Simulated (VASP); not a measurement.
Given:

```xyz
4
Lattice="2.1063 -3.6482 0.0000 2.1063 3.6482 0.0000 0.0000 0.0000 5.9058" Properties=species:S:1:pos:R:3 pbc="T T T"
Mn     0.0000     0.0000     2.9529
Mn     0.0000     0.0000     0.0000
Sb     2.1063     1.2161     1.4765
Sb     2.1063    -1.2161     4.4294
```
Starting moments (μB, in the order of the record's atoms Mn Mn Sb Sb): 3.6 3.6 0.0 0.0.

The numbers are results of PBE GGA, VASP's PBE PAW potentials (set 64) (plane waves; VASP 6.6.1), not measurements. Settings: 650 eV cut-off, 8×8×5 Γ-centred mesh, first-order Methfessel-Paxton smearing of 0.10 eV, potentials Mn_pv Sb.

The moments were started parallel, and other spin orders were not tried in this run.

Question: Give the stress tensor in GPa (positive for a compressed cell).

Answer: 
```
-4.64   0.00   0.00
 0.00  -4.64   0.00
 0.00   0.00  -5.84
```
The pressure is its mean diagonal, -5.04 GPa.

The compound is MnSb in the NiAs type structure. The cell was not relaxed at this level. The run is one of a series of settings (ENCUT = 650 against the base run), some of them coarse on purpose.
